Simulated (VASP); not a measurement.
Level of theory: LDA (Ceperley-Alder, Perdew-Zunger), VASP's LDA PAW potentials (set 64) (plane waves; VASP 6.6.1).

Input for VASP

### INCAR
```
ISMEAR = 0   ! Gaussian
LASPH = T   ! aspherical one-centre terms
LCHARG = F
ALGO = Normal
PREC = Accurate
SYSTEM = Li3P
EDIFF = 1E-6
NELM = 100   ! most electronic steps
LREAL = F   ! projection in real space or not
SIGMA = 0.01
LWAVE = F
ISIF = 2   ! forces and stress, cell fixed
ENCUT = 400   ! plane-wave cut-off (eV)
```

### POSCAR
```
Li3P
1
    4.0393690000     0.0000000000     0.0000000000
   -2.0196840000     3.4981960000     0.0000000000
    0.0000000000     0.0000000000     7.2252690000
Li P
6 2
Direct
  0.0000000000   0.0000000000   0.2500000000
  0.0000000000   0.0000000000   0.7500000000
  0.3333330000   0.6666670000   0.5836000000
  0.6666670000   0.3333330000   0.4164000000
  0.6666670000   0.3333330000   0.0836000000
  0.3333330000   0.6666670000   0.9164000000
  0.3333330000   0.6666670000   0.2500000000
  0.6666670000   0.3333330000   0.7500000000
```

### KPOINTS
```
Automatic mesh
0
Gamma
5 5 3
0 0 0
```

POTCAR, in this order: Li_sv P (LDA.64 set). Program: vasp_std.

Output

OUTCAR:
```
 ion  position               nearest neighbor table
   1  0.000  0.000  0.250-   7 2.33   7 2.33   7 2.33
   2  0.000  0.000  0.750-   8 2.33   8 2.33   8 2.33
   3  0.333  0.667  0.584-   6 2.40   7 2.41   8 2.62   8 2.62   8 2.62
   4  0.667  0.333  0.416-   5 2.40   8 2.41   7 2.62   7 2.62   7 2.62
   5  0.667  0.333  0.084-   4 2.40   8 2.41   7 2.62   7 2.62   7 2.62
   6  0.333  0.667  0.916-   3 2.40   7 2.41   8 2.62   8 2.62   8 2.62
   7  0.333  0.667  0.250-   1 2.33   1 2.33   1 2.33   6 2.41   3 2.41   4 2.62   5 2.62   4 2.62
                             5 2.62   4 2.62   5 2.62
   8  0.667  0.333  0.750-   2 2.33   2 2.33   2 2.33   5 2.41   4 2.41   6 2.62   3 2.62   6 2.62
                             3 2.62   6 2.62   3 2.62
  LATTYP: Found a hexagonal cell.
 ALAT       =     4.0393690000
 C/A-ratio  =     1.7887122964
 Subroutine PRICEL returns:
 Original cell was already a primitive cell.
 Subroutine GETGRP returns: Found 24 space group operations
The static configuration has the point symmetry D_3d.
 The point group associated with its full space group is D_6h.
The dynamic configuration has the point symmetry D_3d.
 Subroutine INISYM returns: Found 24 space group operations
 Subroutine IBZKPT returns following result:
 Found     10 irreducible k-points:

 Following reciprocal coordinates:
...
```

### OSZICAR
```
       N       E                     dE             d eps       ncg     rms          rms(c)
DAV:   1     0.139416708493E+03    0.13942E+03   -0.11331E+04   380   0.132E+03
DAV:   2    -0.611497988412E+01   -0.14553E+03   -0.14040E+03   469   0.316E+02
DAV:   3    -0.295898744597E+02   -0.23475E+02   -0.23361E+02   695   0.742E+01
DAV:   4    -0.312152007902E+02   -0.16253E+01   -0.16226E+01   522   0.301E+01
DAV:   5    -0.313561053721E+02   -0.14090E+00   -0.14089E+00   645   0.671E+00    0.588E+00
DAV:   6    -0.304984835706E+02    0.85762E+00   -0.18534E+00   431   0.494E+00    0.385E+00
DAV:   7    -0.303814601823E+02    0.11702E+00   -0.76572E-01   544   0.313E+00    0.172E+00
DAV:   8    -0.303779053370E+02    0.35548E-02   -0.15429E-01   452   0.199E+00    0.474E-01
DAV:   9    -0.303761655420E+02    0.17398E-02   -0.14264E-02   493   0.545E-01    0.192E-01
DAV:  10    -0.303763474068E+02   -0.18186E-03   -0.15707E-03   610   0.235E-01    0.772E-02
DAV:  11    -0.303763400844E+02    0.73223E-05   -0.11255E-04   512   0.560E-02    0.217E-02
DAV:  12    -0.303763397636E+02    0.32083E-06   -0.70750E-06   621   0.166E-02
   1 F= -.30376340E+02 E0= -.30376340E+02  d E =-.575359E-22
```

OUTCAR:
```
------------------------ aborting loop because EDIFF is reached ----------------------------------------
  FORCE on cell =-STRESS in cart. coord.  units (eV):
  Direction    XX          YY          ZZ          XY          YZ          ZX
  --------------------------------------------------------------------------------------
  Total       -0.0324508     -0.0324508     -0.5079299     -0.0000000      0.0000000      0.0000000
  in kB       -0.5092425     -0.5092424     -7.9708141     -0.0000001      0.0000000      0.0000000
  external PRESSURE =      -2.9964330 kB  Pullay stress =       0.0000000 kB
  volume of cell :      102.10
      direct lattice vectors                 reciprocal lattice vectors
     4.039369000  0.000000000  0.000000000     0.247563419  0.142930778  0.000000000
    -2.019684000  3.498196000  0.000000000     0.000000000  0.285861627  0.000000000
     0.000000000  0.000000000  7.225269000     0.000000000  0.000000000  0.138403151
 POSITION                                       TOTAL-FORCE (eV/Angst)
 -----------------------------------------------------------------------------------
      0.00000      0.00000      1.80632         0.000000      0.000000      0.000000
      0.00000      0.00000      5.41895         0.000000     -0.000000      0.000000
     -0.00000      2.33213      4.21667         0.000000     -0.000000      0.087043
      2.01969      1.16606      3.00860        -0.000000      0.000000     -0.087043
      2.01969      1.16606      0.60403        -0.000000      0.000000      0.087043
     -0.00000      2.33213      6.62124         0.000000     -0.000000     -0.087043
     -0.00000      2.33213      1.80632         0.000000     -0.000000      0.000000
      2.01969      1.16606      5.41895        -0.000000      0.000000      0.000000
 -----------------------------------------------------------------------------------
    total drift:                                0.000991     -0.000572      0.000557
  FREE ENERGIE OF THE ION-ELECTRON SYSTEM (eV)
  ---------------------------------------------------
  free  energy   TOTEN  =       -30.3763397636 eV

  energy  without entropy=      -30.3763397636  energy(sigma->0) =      -30.37633976
```
(Selected blocks of OUTCAR.)

At this cut-off the stress carries a Pulay error, which pulls relaxed volumes low.

The structure comes from a computed database's Li3P entry (P6_3/mmc); how it stands against other phases isn't given here. The cell was not relaxed at this level, and its volume differs by -5.9 % from the start's.
